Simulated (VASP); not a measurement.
```xyz
1
Lattice="0.0000 1.9115 1.9689 1.9115 0.0000 1.9689 1.9115 1.9115 0.0000" Properties=species:S:1:pos:R:3 pbc="T T T"
Rh     0.0000     0.0000     0.0000
```

All values below come from PBE GGA, VASP's PBE PAW potentials (set 64) (plane waves; VASP 6.6.1). Numerical set-up: 480 eV cut-off, 16×16×16 Γ-centred mesh, first-order Methfessel-Paxton smearing of 0.10 eV, potentials Rh_pv.

Q: Give the stress tensor in GPa (positive for a compressed cell).

A: 
```
-3.57   0.00   0.00
 0.00  -3.57   0.00
 0.00   0.00  -9.80
```
The pressure is its mean diagonal, -5.65 GPa.

The compound is Rh in the fcc structure. This cell was strained or had an atom moved on purpose.
